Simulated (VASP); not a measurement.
# CaSi (Cmcm) in VASP: further runs, part 2 of 2

VASP 6.6.1. The steps go on from the part before.

### Step 4. Single point, PBEsol (strain e1 = +0.01, atoms carried along)

INCAR

```
SYSTEM = CaSi
ALGO     = Normal         ! electronic algorithm
EDIFF    = 1E-6           ! SCF threshold, eV
ENCUT    = 520            ! plane-wave cutoff, eV
GGA      = PS             ! functional
ISIF     = 2              ! what is computed and relaxed
ISMEAR   = 0              ! smearing method
LASPH    = .True.         ! aspherical terms in the spheres
LCHARG   = .True.         ! write CHGCAR
LELF     = .True.         ! ELF
LREAL    = .False.        ! projectors in reciprocal space
LVHAR    = .True.       
LWAVE    = .False.        ! write WAVECAR
NBANDS   = 22             ! bands
NELM     = 80             ! most SCF steps
PREC     = Accurate       ! precision mode
SIGMA    = 0.05           ! smearing width, eV
```

KPOINTS

```
k-points
0
Gamma
  8 8 8
  0 0 0
```

POSCAR

```
CaSi
1.0
    2.2586659810     -5.3266298692      0.0000000000
    2.2586659810      5.3266298692      0.0000000000
    0.0000000000      0.0000000000      3.8646209977
Ca Si
2 2
Direct
    0.8605880372      0.1394119628      0.2500000000
    0.1394119628      0.8605880372      0.7500000000
    0.5691998685      0.4308001315      0.2500000000
    0.4308001315      0.5691998685      0.7500000000
```

Potentials or basis: VASP PAW PBE potentials, release 64 (Ca_sv, Si).

Run with:

```
> cat potpaw_PBE.64/Ca_sv/POTCAR potpaw_PBE.64/Si/POTCAR > POTCAR
> mpirun -np 1 vasp_std > vasp.out
```

OUTCAR:

```text
SYSTEM = CaSi
   EDIFF = 1E-6
   ENCUT = 520
   GGA = PS
   ISIF = 2
   ISMEAR = 0
   LASPH = .True.
   LREAL = .False.
   NELM = 80
   PREC = Accurate

 ion  position               nearest neighbor table
   1  0.861  0.139  0.250-   4 3.07   4 3.07   4 3.07   4 3.07   3 3.10
   2  0.139  0.861  0.750-   3 3.07   3 3.07   3 3.07   3 3.07   4 3.10
   3  0.569  0.431  0.250-   4 2.43   4 2.43   2 3.07   2 3.07   2 3.07   2 3.07   1 3.10
   4  0.431  0.569  0.750-   3 2.43   3 2.43   1 3.07   1 3.07   1 3.07   1 3.07   2 3.10

  LATTYP: Found a base centered orthorhombic cell.
 ALAT       =     4.5173319620
 B/A-ratio  =     2.3583079189
 C/A-ratio  =     0.8555096305

  Lattice vectors:

 A1 = (   2.2586659810,  -5.3266298692,   0.0000000000)
 A2 = (   2.2586659810,   5.3266298692,   0.0000000000)
 A3 = (   0.0000000000,   0.0000000000,   3.8646209977)

Analysis of symmetry for initial positions (statically):
=====================================================================
 Subroutine PRICEL returns:
 Original cell was already a primitive cell.

 Routine SETGRP: Setting up the symmetry group for a
 base centered orthorhombic supercell.

 Subroutine GETGRP returns: Found  8 space group operations
 (whereof  4 operations were pure point group operations)
 out of a pool of  8 trial point group operations.

The static configuration has the point symmetry C_2h.
 The point group associated with its full space group is D_2h.

Analysis of symmetry for dynamics (positions and initial velocities):
=====================================================================
 Subroutine PRICEL returns:
 Original cell was already a primitive cell.

 Routine SETGRP: Setting up the symmetry group for a
 base centered orthorhombic supercell.

 Subroutine GETGRP returns: Found  8 space group operations
 (whereof  4 operations were pure point group operations)
 out of a pool of  8 trial point group operations.

The dynamic configuration has the point symmetry C_2h.
 The point group associated with its full space group is D_2h.

 Subroutine INISYM returns: Found  8 space group operations
 (whereof  4 operations are pure point group operations),
 and found     1 'primitive' translations

----------------------------------------------------------------------------------------

                                     Primitive cell

  volume of cell :      92.9911

  direct lattice vectors                    reciprocal lattice vectors
     2.258665981 -5.326629869  0.000000000     0.221369607 -0.093867983  0.000000000
     2.258665981  5.326629869  0.000000000     0.221369607  0.093867983  0.000000000
     0.000000000  0.000000000  3.864620998     0.000000000  0.000000000  0.258757586

  length of vectors
     5.785720161  5.785720161  3.864620998     0.240448957  0.240448957  0.258757586

  position of ions in fractional coordinates (direct lattice)
     0.860588037  0.139411963  0.250000000
     0.139411963  0.860588037  0.750000000
     0.569199869  0.430800131  0.250000000
     0.430800131  0.569199869  0.750000000

  ion indices of the primitive-cell ions
   primitive index   ion index
                 1           1
                 2           2
                 3           3
                 4           4

----------------------------------------------------------------------------------------

 KPOINTS: k-points

Automatic generation of k-mesh.
 Grid dimensions read from file:
 generate k-points for:    8    8    8

 Generating k-lattice:

  Cartesian coordinates                     Fractional coordinates (reciprocal lattice)
     0.027671201 -0.011733498  0.000000000     0.125000000 -0.000000000  0.000000000
     0.027671201  0.011733498  0.000000000    -0.000000000  0.125000000  0.000000000
     0.000000000  0.000000000  0.032344698     0.000000000  0.000000000  0.125000000

  Length of vectors
     0.030056120  0.030056120  0.032344698

  Shift w.r.t. Gamma in fractional coordinates (k-lattice)
     0.000000000  0.000000000  0.000000000

 Subroutine IBZKPT returns following result:
 ===========================================

 Found    105 irreducible k-points:

 Following reciprocal coordinates:
            Coordinates               Weight
  0.000000  0.000000  0.000000      1.000000
  0.125000  0.000000  0.000000      4.000000
  0.250000  0.000000  0.000000      4.000000
  0.375000  0.000000  0.000000      4.000000
  0.500000  0.000000  0.000000      2.000000
  0.125000  0.125000  0.000000      2.000000
[... 16 lines left out ...]
  0.125000  0.000000  0.125000      8.000000
  0.250000  0.000000  0.125000      8.000000
 [... further k-points ...]
   k-points           NKPTS =    105   k-points in BZ     NKDIM =    105   number of bands    NBANDS=     22
   number of dos      NEDOS =    301   number of ions     NIONS =      4
   total plane-waves  NPLWV =  69120
   dimension x,y,z NGX =    48 NGY =   48 NGZ =   30
   dimension x,y,z NGXF=    96 NGYF=   96 NGZF=   60
   ions per type =               2   2
   NGX,Y,Z   is equivalent  to a cutoff of  13.79, 13.79, 12.91 a.u.
   NGXF,Y,Z  is equivalent  to a cutoff of  27.58, 27.58, 25.81 a.u.
 SYSTEM =  CaSi
   PREC   = accura    normal or accurate (medium, high low for compatibility)
   ISTART =      0    job   : 0-new  1-cont  2-samecut
   ICHARG =      2    charge: 1-file 2-atom 10-const
   ISPIN  =      1    spin polarized calculation?
   LNONCOLLINEAR =      F non collinear calculations
   LSORBIT =      F    spin-orbit coupling
   LASPH  =      T    aspherical Exc in radial PAW
   ENCUT  =  520.0 eV  38.22 Ry    6.18 a.u.  10.76 10.76  7.19*2*pi/ulx,y,z
   NELM   =     80;   NELMIN=  2; NELMDL= -5     # of ELM steps
   EDIFF  = 0.1E-05   stopping-criterion for ELM
   LREAL  =      F    real-space projection
   EDIFFG = 0.1E-04   stopping-criterion for IOM
   NSW    =      0    number of steps for IOM
   IBRION =     -1    ionic relax: 0-MD 1-quasi-New 2-CG
   NFREE  =      0    steps in history (QN), initial steepest desc. (CG)
   ISIF   =      2    stress and relaxation
   ISYM   =      2    0-nonsym 1-usesym 2-fastsym
   POTIM  = 0.5000    time-step for ionic-motion
   TEBEG  =    0.0;   TEEND  =   0.0 temperature during run
   PSTRESS=    0.0 pullay stress
   NELECT =      28.0000    total number of electrons
   NUPDOWN=      -1.0000    fix difference up-down
   EMIN   =  10.00;   EMAX   =-10.00  energy-range for DOS
   EFERMI =   0.00;   METHOD = LEGACY
   ISMEAR =     0;   SIGMA  =   0.05  broadening in eV -4-tet -1-fermi 0-gaus
   EFERMI_NEDOS =   21; number of points for ismear=-14 and -15
   IALGO  =     38    algorithm
   IMIX   =      4    mixing-type and parameters
     AMIX     =   0.40;   BMIX     =  1.00
     AMIX_MAG =   1.60;   BMIX_MAG =  1.00
  volume/ion in A,a.u.               =      23.25       156.88
  Fermi-wavevector in a.u.,A,eV,Ry     =   1.097270  2.073541 16.381449  1.204003
  Thomas-Fermi vector in A             =   2.233627
   LORBIT       =      0    0 simple, 1 ext, 2 COOP (PROOUT), +10 PAW based schemes
   GGA     = PS    functional components
   LHFCALC =     F    Hartree Fock is set to
   AEXX    =    0.0000 exact exchange contribution
   IVDW    =     0    specifies the selected vdW correction
   LEPSILON=     F    determine dielectric tensor
   LRPA    =     F    only Hartree local field effects (RPA)
 non-spin polarized calculation
 Gauss-broadening in eV      SIGMA  =   0.05
  energy-cutoff  :      520.00
  volume of cell :       92.99
 maximum number of plane-waves:      2527
 NGX is ok and might be reduce to    48
   NGX = 21   NGY = 21   NGZ = 15

 number of electron      28.0000003 magnetization

 Free energy of the ion-electron system (eV)
  ---------------------------------------------------
  ext. energy  EPLUGINS =         0.00000000
  ---------------------------------------------------
  free energy    TOTEN  =       -18.09947709 eV

  energy without entropy =      -18.09765709  energy(sigma->0) =      -18.09856709

 E-fermi :   4.8441     XC(G=0):  -9.5145

 val. band max:        4.8036165571   @ k =  -0.1250   0.1250   0.2500
 cond. band min:       4.8570643186   @ k =  -0.1250   0.1250   0.5000
 fundamental gap:      0.0534477615
 Fermi energy:         4.8441053313

 k-point     1 :       0.0000    0.0000    0.0000
  band No.  band energies     occupation
      1     -35.8697      2.00000
      2     -35.8359      2.00000
      3     -17.1258      2.00000
      4     -17.0208      2.00000
      5     -16.9860      2.00000
      6     -16.9565      2.00000
[... 574 lines left out ...]
      6     -16.9568      2.00000
[... 14 lines left out ...]
     21       8.7556      0.00000
     22       9.3570      0.00000

 [... further k-points ...]
[... 5 lines left out ...]
  --------------------------------------------------------------------------------------
  -------------------------------------------------------------------------------------
  Total       -0.4782193     -0.1065405     -0.1017202      0.0000000     -0.0000000      0.0000000
  in kB       -8.2394123     -1.8356242     -1.7525739      0.0000000     -0.0000000      0.0000000
  external PRESSURE =      -3.9425368 kB  Pullay stress =       0.0000000 kB

 VOLUME and BASIS-vectors are now :
 -----------------------------------------------------------------------------
  energy-cutoff  :      520.00
  volume of cell :       92.99
      direct lattice vectors                 reciprocal lattice vectors
     2.258665981 -5.326629869  0.000000000     0.221369607 -0.093867983  0.000000000
     2.258665981  5.326629869  0.000000000     0.221369607  0.093867983  0.000000000
     0.000000000  0.000000000  3.864620998     0.000000000  0.000000000  0.258757586

 POSITION                                       TOTAL-FORCE (eV/Angst)
 -----------------------------------------------------------------------------------
      2.25867     -3.84144      0.96616         0.000000     -0.008870      0.000000
      2.25867      3.84144      2.89847         0.000000      0.008870     -0.000000
      2.25867     -0.73720      0.96616         0.000000     -0.016164     -0.000000
      2.25867      0.73720      2.89847         0.000000      0.016164     -0.000000
 -----------------------------------------------------------------------------------
    total drift:                               -0.000000     -0.000000     -0.000000

  FREE ENERGIE OF THE ION-ELECTRON SYSTEM (eV)
  ---------------------------------------------------
  free  energy   TOTEN  =       -18.0994770939 eV

  energy  without entropy=      -18.0976570914  energy(sigma->0) =      -18.09856709
```

Wall time 4.5 min (1 thread of AMD EPYC 7R43 (Zen 3), shared host); peak memory 0.33 GiB.

What came out:

```
Free energy            : -18.0995 eV
Pressure               : -0.4 GPa
Largest force          : 0.016 eV/Å
Band gap on the k mesh : none (metal or under the smearing width)
```

Forces in eV/Å, atoms in the order of the input:
```
Ca   0.000 -0.009  0.000
Ca   0.000  0.009  0.000
Si   0.000 -0.016  0.000
Si   0.000  0.016  0.000
```

Stress tensor (GPa, compression positive):
```
-0.82  0.00  0.00
 0.00 -0.18  0.00
 0.00  0.00 -0.18
```

Levels at points of the mesh, in eV from the Fermi level:
| k point | band 11 | band 12 | band 13 | band 14 | band 15 | band 16 | band 17 | band 18 |
| --- | --- | --- | --- | --- | --- | --- | --- | --- |
| (0.00, 0.00, 0.00) | -2.60 | -2.29 | -1.72 | -0.29 | 0.83 | 0.99 | 2.85 | 3.19 |
| (0.50, 0.00, 0.00) | -3.99 | -2.19 | -1.95 | -0.72 | 1.26 | 1.57 | 1.70 | 3.11 |
| (0.50, 0.50, 0.00) | -2.19 | -1.78 | -0.94 | -0.17 | 0.12 | 1.97 | 2.26 | 2.55 |
| (0.00, 0.00, 0.50) | -2.50 | -2.50 | -1.31 | -1.31 | -0.19 | -0.19 | 2.84 | 2.84 |
| (0.50, 0.00, 0.50) | -2.78 | -2.78 | -1.99 | -1.99 | 0.36 | 0.36 | 3.36 | 3.36 |
| (0.50, 0.50, 0.50) | -3.43 | -3.43 | -1.08 | -1.08 | 1.13 | 1.13 | 2.45 | 2.45 |

Caveat: the PAW data sets were made with another functional, which shifts forces and pressure a little.

### Step 5. The runs side by side

| cell | gap on the mesh (eV) | pressure (GPa) | largest force (eV/Å) |
| --- | --- | --- | --- |
| Cmcm, 22.1 Å³/atom | none | 2.7 | 0.01 |
| Cmcm, 22.56 Å³/atom | none | 1.3 | 0.01 |
| strain e1 = +0.01, atoms carried along | none | -0.4 | 0.02 |

Alike in all rows: task single point; level PBEsol; potentials or basis VASP PAW PBE potentials, release 64 (Ca_sv, Si); no spin polarisation; k mesh 8 × 8 × 8; cutoff (eV) 520; smearing gaussian 0.05 eV.

Caveats: the PAW data sets were made with another functional, which shifts forces and pressure a little.

Absolute energies hang on the potentials; compare differences alone.
